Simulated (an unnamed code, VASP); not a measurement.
# Cross-check of InP (honeycomb InP, 1 layer) between VASP and the unnamed code

Wanted: the spread between two codes on one cell, functional and k mesh. Of the first pair: The structure shown is the start of the unnamed-code relaxation below; VASP solves that cell, so the two are compared at the walk's first step.

Method: plane waves, with VASP 6.6.1 beside it; PBE, in the unnamed code.

### Step 1. Starting point

The cell holds 2 atoms: 1 P and 1 In. Cell: a = 4.250 Å, b = 4.250 Å, c = 22.500 Å, α = 90.0°, β = 90.0°, γ = 120.0°. Vacuum lies along c.

### Step 2. The unnamed code: relaxation, PBE

The unnamed code runs on its default PAW (the set named soft_2) files.

The two programs are compared at the cell with which this relaxation starts, whose forces are those of its first step.

input.yaml reads:

```yaml
crystal:
  lattice:
    - [4.25, 0.0, 0.0]
    - [-2.125, 3.6806079661, 0.0]
    - [0.0, 0.0, 22.5]
  atoms:
    - { symbol: P, position: [0.6666666667, 0.3333333333, 0.4888888889] }
    - { symbol: In, position: [0.3333333333, 0.6666666667, 0.5111111111] }
kpoints:
  mp_grid: { grid: [6, 6, 1] }
hamiltonian:
  xc: pbe
scf:
  occupations: { method: fermi_dirac, width: 0.05 }
  convergence: { dr2_threshold: 1.0e-08 }
efield:
  axis: 3
  dipole_correction: true
  ramp_position: 0.97
  ramp_width: 0.04
relax:
  f_tol: 0.01
  cell: { fix: [c, alpha, beta] }
output:
  write_potential: true
  write_density: true
  volumetric_format: npy
```

Run with:

```console
$ dft run input.yaml --threads 4 --pin off --max-ram 8192MiB --backend cpu --events-out ev --progress --plain --runs-dir out
```

Numbers of over 12 decimals in the logs are rounded to 6 here.

What it wrote:

```text
Warning: relax.cell: scf.convergence.dr2_threshold = 1e-8 eV is looser than the 2e-10 eV advised for a relaxation that steers and ends on the stress (1e-10 eV for each atom of the cell: 2). What an SCF threshold leaves in a stress goes as its square root, and in the free energy as the threshold itself, and one threshold admits the most on a small cell: [figures from the program's tests cut] Set scf.convergence.dr2_threshold to 2e-10 eV or tighter. The threshold is an SCF's pass mark: one that does not reach it within its budget of iterations ends unconverged, or closes short of it on a stop that the run arms, and scf.convergence.dr2_threshold's page says what that costs each kind of run
Engine: dft, aarch64-unknown-linux-gnu
Pseudopotentials: kind: paw
Pseudopotential: P, paw, valence charge 5, recommended cutoff 420 eV (normal), P.paw
Pseudopotential: In, paw, valence charge 13, recommended cutoff 420 eV (normal), In.paw
Functional definition: PBE
  parameter kappa = 0.804
  parameter beta = 0.066725
  exchange = pbe_x(kappa = kappa, mu = beta*pi^2/3)
  correlation = pbe_c(beta = beta)
Crystal: 2 atoms, lattice volume = 351.958 Å³
Basis set: ecut = 420 eV, 6861 PW (Γ), exchange–correlation on 60×60×320 points (8 copies of the dense FFT grid, shifted against one another)
Bands: 13, of which v1, the nominal top of the filled ones, is band 9 counted from 1 (8 counted from 0)
Symmetry: 6 space group operations
Space group: P3m1 (ITA 156), of the structure as read, at distance tolerance 7.1e-5 Å
k-points: 7 of 36 (time reversal used)
Non-local potential: P, projectors of the file, l = 0: 2, l = 1: 2, l = 2: 2
Non-local potential: In, projectors of the file, l = 0: 2, l = 1: 2, l = 2: 2, l = 3: 2
PAW form: soft (Blöchl's): semilocal exchange-correlation on the pseudo side does not see the compensation charge
PAW one-centre angular grid: P, 110 points (default); XC on 64 Gauss nodes
PAW one-centre angular grid: In, 590 points (default); XC on 64 Gauss nodes
Initial density: superposition of atomic densities (neutral atoms: chi_scale 0, normalization atom), corrected by the library's trained network
Initial wavefunctions: pseudopotential atomic-orbital guess
Functional: x = pbe(κ = 0.804, μ = 0.219515), c = pbe(β = 0.066725)
SCF iter   1: F=—  HF=-6353.123252 eV  |F-HF|=—  |Δ(HF+E_count)|=         —  Δρ=1.59e-3  dr2=1.49e-2  ethr=1.77e-3  p=0.076 e·Å  D=3.93e-2 V/Å  ΔV_dip=-0.88 eV  dr2_dipole=4.06e-5  V_vac-E_F(+/−)=4.22/5.11 eV  ⟨swp⟩=8.1  Hψ=694  notcnv=0
efield: sawtooth ramp at fractional position 0.9700 (set: `efield.ramp_position`, or a place that a band, a saddle search or an elastic batch's reference lends), width 0.0400; the density the first Hamiltonian is built on has a dipole p = 0.076 e·Å; the dipole correction subtracts the counter field D = 3.93e-2 V/Å, which shifts the + side's vacuum level by -0.88 eV against the − side's; the planar-averaged density in the ramp window peaks in size at 1.0e-7 e/Å³
preconditioner: auto → none  [insulator: Δε(μ)=0.883 eV  Ē_g=13.775 eV  σ=0.050 eV  W_gap=1.00  n_scr=10 (ndim 8)  ℏωp=8.4 eV  f_vac=0.775  D(μ)=0.00/eV (n_scr^D=0)  ε∞_Penn≈1.4]
SCF iter   2: F=—  HF=-6353.123913 eV  |F-HF|=—  |Δ(HF+E_count)|=   6.61e-4  Δρ=5.59e-4  dr2=1.49e-3  ethr=8.30e-5  p=0.083 e·Å  D=4.25e-2 V/Å  ΔV_dip=-0.96 eV  dr2_dipole=4.59e-6  V_vac-E_F(+/−)=4.20/5.16 eV  ⟨swp⟩=3.0  Hψ=243  notcnv=0
SCF iter   3: F=—  HF=-6353.124856 eV  |F-HF|=—  |Δ(HF+E_count)|=   9.43e-4  Δρ=2.49e-4  dr2=3.85e-4  ethr=8.26e-6  p=0.085 e·Å  D=4.37e-2 V/Å  ΔV_dip=-0.98 eV  dr2_dipole=5.29e-6  V_vac-E_F(+/−)=4.17/5.15 eV  ⟨swp⟩=3.1  Hψ=198  notcnv=0
SCF iter   4: F=—  HF=-6353.125245 eV  |F-HF|=—  |Δ(HF+E_count)|=   3.89e-4  Δρ=1.58e-4  dr2=4.44e-4  ethr=2.14e-6  p=0.082 e·Å  D=4.22e-2 V/Å  ΔV_dip=-0.95 eV  dr2_dipole=6.00e-5  V_vac-E_F(+/−)=4.19/5.14 eV  ⟨swp⟩=3.3  Hψ=200  notcnv=0
SCF iter   5: F=—  HF=-6353.125186 eV  |F-HF|=—  |Δ(HF+E_count)|=   5.85e-5  Δρ=4.73e-5  dr2=2.34e-5  ethr=2.14e-6  p=0.086 e·Å  D=4.42e-2 V/Å  ΔV_dip=-0.99 eV  dr2_dipole=2.51e-6  V_vac-E_F(+/−)=4.16/5.16 eV  ⟨swp⟩=3.0  Hψ=157  notcnv=0
SCF iter   6: F=—  HF=-6353.125195 eV  |F-HF|=—  |Δ(HF+E_count)|=   9.16e-6  Δρ=1.50e-5  dr2=6.95e-7  ethr=1.30e-7  p=0.085 e·Å  D=4.39e-2 V/Å  ΔV_dip=-0.99 eV  dr2_dipole=1.15e-8  V_vac-E_F(+/−)=4.17/5.15 eV  ⟨swp⟩=2.4  Hψ=133  notcnv=0
SCF iter   7: F=—  HF=-6353.125137 eV  |F-HF|=—  |Δ(HF+E_count)|=   5.88e-5  Δρ=3.27e-6  dr2=5.56e-8  ethr=3.86e-9  p=0.085 e·Å  D=4.39e-2 V/Å  ΔV_dip=-0.99 eV  dr2_dipole=3.46e-9  V_vac-E_F(+/−)=4.17/5.15 eV  ⟨swp⟩=2.4  Hψ=149  notcnv=0
[...]
SCF iter   2: F=—  HF=-6353.128885 eV  |F-HF|=—  |Δ(HF+E_count)|=   2.08e-5  Δρ=7.49e-5  dr2=7.60e-5  ethr=6.71e-7  p=0.086 e·Å  D=4.50e-2 V/Å  ΔV_dip=-1.01 eV  dr2_dipole=8.84e-6  V_vac-E_F(+/−)=4.10/5.11 eV  ⟨swp⟩=3.0  Hψ=167  notcnv=0
SCF iter   3: F=—  HF=-6353.128873 eV  |F-HF|=—  |Δ(HF+E_count)|=   1.25e-5  Δρ=3.18e-5  dr2=1.27e-5  ethr=4.22e-7  p=0.085 e·Å  D=4.41e-2 V/Å  ΔV_dip=-0.99 eV  dr2_dipole=1.52e-6  V_vac-E_F(+/−)=4.11/5.10 eV  ⟨swp⟩=3.0  Hψ=154  notcnv=0
[...]
SCF 3 converged in 6 iterations: F = -6353.128814 eV  dr2 = 1.13e-9
relax step   3: F+E_penalty+E_count = -6353.12881394 eV  Δ(F+E_penalty+E_count) = -3.570e-4 eV  max|allowed force component| = 4.526e-5 eV/Å  Δτ_max = 0.0009 Å  P = +0.002 GPa  Ω = 347.065 Å³  energy of the carried Pulay correction = +1.595e-4 eV  fix = [c, alpha, beta]  reactions: c +0.000 GPa  (6 SCF iters, accepted)
Initial wavefunctions: pseudopotential atomic-orbital guess (no wavefunctions were taken with the density)
iter 1 solved again at ethr=3.04e-7 eV; its pass at ethr=3.10e-3 eV (dr2=5.47e-5 eV) is discarded
SCF iter   1: F=—  HF=-6353.128705 eV  |F-HF|=—  |Δ(HF+E_count)|=         —  Δρ=8.72e-6  dr2=4.75e-8  ethr=3.04e-7  p=0.085 e·Å  D=4.44e-2 V/Å  ΔV_dip=-1.00 eV  dr2_dipole=1.17e-11  V_vac-E_F(+/−)=4.11/5.10 eV  ⟨swp⟩=4.0  Hψ=976  notcnv=0
efield: sawtooth ramp at fractional position 0.9700 (set: `efield.ramp_position`, or a place that a band, a saddle search or an elastic batch's reference lends), width 0.0400; the density the first Hamiltonian is built on has a dipole p = 0.085 e·Å; the dipole correction subtracts the counter field D = 4.44e-2 V/Å, which shifts the + side's vacuum level by -1.00 eV against the − side's; the planar-averaged density in the ramp window peaks in size at 1.1e-7 e/Å³
eigensolver tolerance schedule: the retry pair's looser diagonalisation over-reported the residual by 1150.89 of it (diagonalisation noise at 0.13 of the residual, at the tolerance the schedule requests for it); recorded, not acted on — ethr = c·dr2/N_el stays at c = 1.0e-1
preconditioner: auto → none  [insulator: Δε(μ)=1.055 eV  Ē_g=13.825 eV  σ=0.050 eV  W_gap=1.00  n_scr=10 (ndim 8)  ℏωp=8.5 eV  f_vac=0.774  D(μ)=0.00/eV (n_scr^D=0)  ε∞_Penn≈1.4]
SCF iter   2: F=—  HF=-6353.128647 eV  |F-HF|=—  |Δ(HF+E_count)|=   5.71e-5  Δρ=3.96e-6  dr2=9.29e-9  ethr=5.56e-11  p=0.085 e·Å  D=4.44e-2 V/Å  ΔV_dip=-1.00 eV  dr2_dipole=2.84e-11  V_vac-E_F(+/−)=4.11/5.10 eV  ⟨swp⟩=13.4  Hψ=921  notcnv=0
SCF iter   3: F=-6353.128647 eV  HF=-6353.128647 eV  |F-HF|=3.64e-9  |Δ(HF+E_count)|=   1.67e-8  Δρ=8.26e-7  dr2=4.48e-9  ethr=5.16e-11  p=0.085 e·Å  D=4.44e-2 V/Å  ΔV_dip=-1.00 eV  dr2_dipole=5.66e-10  V_vac-E_F(+/−)=4.11/5.10 eV  ⟨swp⟩=6.6  Hψ=552  notcnv=0
SCF 4 converged in 3 iterations: F = -6353.128647 eV  dr2 = 4.48e-9
relax step   4: F+E_penalty+E_count = -6353.12864744 eV  Δ(F+E_penalty+E_count) = +1.665e-4 eV  max|allowed force component| = 8.671e-6 eV/Å  Δτ_max = 0.0000 Å  P = +0.002 GPa  Ω = 347.065 Å³  fix = [c, alpha, beta]  reactions: c -0.000 GPa  stress off target by 2.96e-3 GPa on what of the cell is left free  SCF on the basis re-selected at this cell (its energy is not comparable with the rows above)  (3 SCF iters)
basis re-selected at this cell: Δ(F+E_penalty+E_count) = +1.665e-4 eV, ΔP = -0.000 GPa vs the last step (what re-selecting the basis moved, of the pressure what is left beyond the Pulay correction that the steps carried, after the strain that the cell walked since its last selection, with what the two solves' SCF thresholds leave and, on support functions, any second-order correction that the steps lacked; it is no m [...]
WARN: The output density's exchange-correlation potential varies sharply where the density is thin. Do not read a vacuum level from v_tot or v_xc, or from such a field of the output density. On a cell that repeats whose density bears no net charge and no dipole along the vacuum's axis use v_es (v_loc + v_h of the components); under efield.dipole_correction with no amplitude use v_es + v_field, which holds any externa [...]
SCF converged after 3 iterations
Free energy (F): -6353.128647 eV
Harris-Foulkes:  -6353.128647 eV  (|F-HF|=3.64e-9)
Internal energy: -6353.128645 eV  (E = F + TS)
E sigma→0 (E₀):  -6353.128646 eV
Entropy (-TS):   -0.000002 eV (-0.001 meV/atom)
Fermi energy:    -2.905041 eV
Dipole field:    D = 0.044356 V/Å  (p = 0.085076 e·Å, saw-weighted, corrected)
Work function:   Φ+ = 4.1054 eV   Φ− = 5.1035 eV
Levels:          The Fermi level and band energies are counted from a zero that moves with the ramp; work functions are not
--- Per-component energies (eV) ---
  E_band       = -232.559285
  E_kinetic    = 310.685663
  E_local      = -7247.639432  (includes V_loc(G=0)·N_el)
  E_nonlocal   = 400.989181
  E_hartree    = 3386.134134
  E_xc         = -275.256778
  E_vxc        = -157.885152  (∫ρ·V_xc dr)
  E_paw        = -4724.145736  (= ΣΔE_a)
  E_vpaw       = -310.713597  (= ΣTr[D̂ρ^β])
  E_aug_tail   = 0.000029  (compensation charges beyond the density's cutoff)
  E_efield     = 0.001887  (sawtooth field / dipole correction)
  E_vefield    = -0.264088  (∫n·V_field dr)
  E_ewald      = 1796.102406
  E_smearing   = -0.000002  (= −TS)
  E_closure    = -0.000000  (closes the sum)
  Σ components = -6353.128647   (vs F -6353.128647, Δ=0.00e0)
--- Forces (eV/Å), atoms counted from 1 ---
  atom   1  P      0.00000000     0.00000000     0.00002450
  atom   2  In    -0.00000000    -0.00000000     0.00000715
  max |Σ_I F_I| component: 3.16e-5 eV/Å
--- Stress (GPa, compression-positive) ---
        0.002963       0.000000      -0.000000
        0.000000       0.002963      -0.000000
       -0.000000      -0.000000      -0.000017
  P = ⅓ Tr σ = 0.0020 GPa (0.020 kbar)
--- Band table (eV; the first three rows and the last of 7) ---
  k-point 0: bands = [... 5 lower, -13.5107, -5.4019, -3.6546, -3.6546, -2.3956, 0.0853, 1.4291, 1.4990]
  k-point 1: bands = [... 5 lower, -13.2807, -5.8358, -4.7391, -4.0571, -1.2062, 0.2503, 1.3475, 1.7224]
  k-point 2: bands = [... 5 lower, -12.6801, -7.6605, -4.6813, -4.2717, -1.1229, -0.2303, 1.8711, 2.6418]
  k-point 6: bands = [... 5 lower, -11.9997, -8.5870, -6.2962, -3.4505, -1.3101, 1.9584, 1.9615, 3.3162]
--- Relaxed structure (3 steps of the walk, 3 accepted, 1 SCFs on fresh bases) ---
  F+E_penalty+E_count = -6353.12864744 eV   max|allowed force component| = 8.671e-6 eV/Å   (the final SCF, on the basis selected at the relaxed cell)
  cell:  # Å, volume = 347.0646 Å³
    - [4.220351, 0.0, 0]
    - [-2.110176, 3.654931, 0]
    - [0, 0, 22.5]
  atoms:
    - { symbol: P, position: [0.666667, 0.333333, 0.488951] }
    - { symbol: In, position: [0.333333, 0.666667, 0.511049] }
```

Wall time 3.3 s (4 threads of Arm Neoverse V2, shared host); peak memory 0.53 GiB.

Reading the cycles: dr2 is the Hartree energy of the density residual (eV), the measure of convergence; HF is the Harris–Foulkes estimate of the energy, which meets the free energy F at convergence.

### Step 3. VASP: single point, PBE, start cell, pair 1

The same cell, functional, mesh and smearing now go to VASP, with its own data sets.

Lines of VASP's logs that name or quote its potential files are left out.

INCAR reads:

```
SYSTEM = InP
PREC = Accurate
ENCUT = 400
EDIFF = 1E-06
NELM = 120
ISMEAR = -1
SIGMA = 0.05
LREAL = .FALSE.
ALGO = Normal
GGA = PE
NBANDS = 15
LORBIT = 11
LWAVE = .FALSE.
LCHARG = .FALSE.
ISIF = 2
LDIPOL = .TRUE.
IDIPOL = 3
DIPOL = 0.5 0.5 0.5
LVHAR = .TRUE.
LASPH = .TRUE.
GGA_COMPAT = .FALSE.
EFERMI = MIDGAP
NELMDL = -8
```

POSCAR reads:

```
InP
1.0
    4.2500000000      0.0000000000      0.0000000000
   -2.1250000000      3.6806080000      0.0000000000
    0.0000000000      0.0000000000     22.5000000000
P In
1 1
Direct
    0.6666666214      0.3333332428      0.4888888889
    0.3333332881      0.6666665761      0.5111111111
```

KPOINTS reads:

```
Automatic mesh
0
Gamma
6 6 1
0 0 0
```

The projector-augmented-wave data sets are P and In_d (PBE family, release 64).

Run with:

```console
$ mpirun -np 1 vasp_std
```

What it wrote:

```text
[banner, memory and clock lines left out]
running    1 mpi-ranks, on    1 nodes
 distrk:  each k-point on    1 cores,    1 groups
 distr:  one band on    1 cores,    1 groups

 POSCAR found type information on POSCAR P In
 POSCAR found :  2 types and       2 ions
 LDA part: xc-table for (Slater+PW92), standard interpolation
 POSCAR, INCAR and KPOINTS ok, starting setup
 FFT: planning ... GRIDC
 FFT: planning ... GRID_SOFT
 FFT: planning ... GRID
 WAVECAR not read
 entering main loop
       N       E                     dE             d eps       ncg     rms          rms(c)
DAV:   1     0.100076296563E+03    0.10008E+03   -0.58673E+03   242   0.675E+02
DAV:   2     0.132366685683E+01   -0.98753E+02   -0.96962E+02   252   0.210E+02
DAV:   3    -0.790345857351E+01   -0.92271E+01   -0.91735E+01   274   0.714E+01
DAV:   4    -0.818057028582E+01   -0.27711E+00   -0.27691E+00   266   0.172E+01
DAV:   5    -0.819303378560E+01   -0.12463E-01   -0.12463E-01   329   0.270E+00
DAV:   6    -0.819331775034E+01   -0.28396E-03   -0.28396E-03   276   0.320E-01
DAV:   7    -0.819332374104E+01   -0.59907E-05   -0.59891E-05   334   0.487E-02
DAV:   8    -0.819332392052E+01   -0.17947E-06   -0.17926E-06   281   0.763E-03    0.527E+00
DAV:   9    -0.756920412385E+01    0.62412E+00   -0.14130E+00   327   0.149E+01    0.325E+00
DAV:  10    -0.753960987266E+01    0.29594E-01   -0.34465E-01   287   0.354E+00    0.104E+00
DAV:  11    -0.753395212350E+01    0.56577E-02   -0.29008E-02   267   0.177E+00    0.543E-01
DAV:  12    -0.753104487600E+01    0.29072E-02   -0.72825E-03   294   0.638E-01    0.203E-01
DAV:  13    -0.753111234906E+01   -0.67473E-04   -0.73489E-04   328   0.270E-01    0.146E-01
DAV:  14    -0.753076376869E+01    0.34858E-03   -0.31362E-04   266   0.885E-02    0.403E-02
[...]
DAV:  18    -0.753137155161E+01   -0.17665E-03   -0.10616E-05   252   0.161E-02    0.207E-02
DAV:  19    -0.753152346693E+01   -0.15192E-03   -0.14432E-05   245   0.969E-03    0.136E-02
DAV:  20    -0.753167070613E+01   -0.14724E-03   -0.71225E-06   200   0.131E-02    0.100E-02
DAV:  21    -0.753171385044E+01   -0.43144E-04   -0.20249E-06   219   0.686E-03    0.434E-03
DAV:  22    -0.753173283182E+01   -0.18981E-04   -0.11295E-06   219   0.536E-03    0.220E-03
DAV:  23    -0.753173683604E+01   -0.40042E-05   -0.10828E-07   203   0.227E-03    0.622E-04
DAV:  24    -0.753173954046E+01   -0.27044E-05   -0.14888E-07   196   0.105E-03    0.394E-04
DAV:  25    -0.753174027732E+01   -0.73686E-06   -0.24312E-08   196   0.679E-04
   1 F= -.75317403E+01 E0= -.75317372E+01  d E =-.616665E-05
```

(Continued in part 2 of 2.)

[Lines on the potential files, build, host, timing and source positions are cut from VASP's logs without a mark.]

[Logs are printed without paths, hosts, clocks, repeated set-up lines and the standing remarks that a program may print on its own settings, such as how far it seeks lower states.]

[Hosts, paths, dates, database ids (printed as entryN), source tags and the programs' standing remarks are cut or masked in the printed files.]

[VASP runs that did not converge can be left out without a line of their own.]
